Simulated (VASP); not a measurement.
Output of a VASP run:

### OSZICAR
```
       N       E                     dE             d eps       ncg     rms          rms(c)
DAV:   1     0.594114677514E+01    0.59411E+01   -0.30345E+03    96   0.659E+02
DAV:   2    -0.189657728166E+02   -0.24907E+02   -0.24394E+02   128   0.106E+02
DAV:   3    -0.191452410052E+02   -0.17947E+00   -0.17945E+00   136   0.138E+01
DAV:   4    -0.191456026532E+02   -0.36165E-03   -0.36165E-03   152   0.631E-01
DAV:   5    -0.191456026843E+02   -0.31111E-07   -0.31093E-07   120   0.478E-03    0.552E+00
DAV:   6    -0.178359447138E+02    0.13097E+01   -0.27154E+00   104   0.972E+00    0.265E+00
DAV:   7    -0.176145399009E+02    0.22140E+00   -0.11109E+00   112   0.627E+00    0.865E-01
DAV:   8    -0.176110782627E+02    0.34616E-02   -0.24559E-02   104   0.151E+00    0.263E-01
DAV:   9    -0.176106187729E+02    0.45949E-03   -0.58958E-03   104   0.464E-01    0.796E-02
DAV:  10    -0.176104798125E+02    0.13896E-03   -0.69590E-04   120   0.176E-01    0.339E-02
DAV:  11    -0.176104805225E+02   -0.70997E-06   -0.77619E-06   144   0.297E-02
   1 F= -.17610481E+02 E0= -.17604567E+02  d E =-.118265E-01
```

OUTCAR:
```
------------------------ aborting loop because EDIFF is reached ----------------------------------------
  FORCE on cell =-STRESS in cart. coord.  units (eV):
  Direction    XX          YY          ZZ          XY          YZ          ZX
  --------------------------------------------------------------------------------------
  Total        0.5399414      0.5399412     -2.2629820      0.0000000      0.0000000     -0.0000000
  in kB       33.8201900     33.8201779   -141.7459106      0.0000000      0.0000000     -0.0000000
  external PRESSURE =     -24.7018476 kB  Pullay stress =       0.0000000 kB
  volume of cell :       25.58
      direct lattice vectors                 reciprocal lattice vectors
     1.505000000 -2.606736000  0.000000000     0.332225914 -0.191810755  0.000000000
     1.505000000  2.606736000  0.000000000     0.332225914  0.191810755  0.000000000
     0.000000000  0.000000000  3.260000000     0.000000000  0.000000000  0.306748466
 POSITION                                       TOTAL-FORCE (eV/Angst)
 -----------------------------------------------------------------------------------
      0.00000      0.00000      0.00000        -0.000000     -0.000000     -0.000000
      1.50500      0.86891      1.63000         0.000000      0.000000     -0.000000
      1.50500     -0.86891      1.63000        -0.000000     -0.000000      0.000000
 -----------------------------------------------------------------------------------
    total drift:                                0.000000     -0.000000      0.000000
  FREE ENERGIE OF THE ION-ELECTRON SYSTEM (eV)
  ---------------------------------------------------
  free  energy   TOTEN  =       -17.6104805225 eV

  energy  without entropy=      -17.5986539880  energy(sigma->0) =      -17.60456726
```
(Selected blocks of OUTCAR.)

POSCAR:
```
AlB2
1
    1.5050000000    -2.6067360000     0.0000000000
    1.5050000000     2.6067360000     0.0000000000
    0.0000000000     0.0000000000     3.2600000000
Al B
1 2
Direct
  0.0000000000   0.0000000000   0.0000000000
  0.3333330000   0.6666670000   0.5000000000
  0.6666670000   0.3333330000   0.5000000000
```

Q: Reconstruct the remaining input files.

A: Several could match; the one computed here: the input of the run itself, PBEsol GGA, plane waves, VASP's PBE PAW potentials (set 64).

**INCAR**
```
SYSTEM = AlB2
PREC = Accurate
ENCUT = 400
EDIFF = 1E-6
NELM = 100
ALGO = Normal
LREAL = .FALSE.
LASPH = .TRUE.
ISMEAR = -1
SIGMA = 0.05
GGA = PS
LWAVE = .FALSE.
LCHARG = .FALSE.
ISIF = 2
```

KPOINTS:
```
Automatic mesh
0
Gamma
3 3 3
0 0 0
```

POTCAR, in this order: Al B (PBE.64 set). Program: vasp_std.

At this cut-off the stress carries a Pulay error, which pulls relaxed volumes low.

The structure is a typed AlB2 crystal (P6/mmm). The cell was not relaxed at this level. The k-mesh is coarse (spacing up to 0.80 per Å, 2π included), so the numbers may not be converged in it. The run is one of a series of settings (KPOINTS 3×3×3 Γ-centred mesh against the base run), some of them coarse on purpose. The electron count is odd and the run is not spin-polarised, which forces a metal.
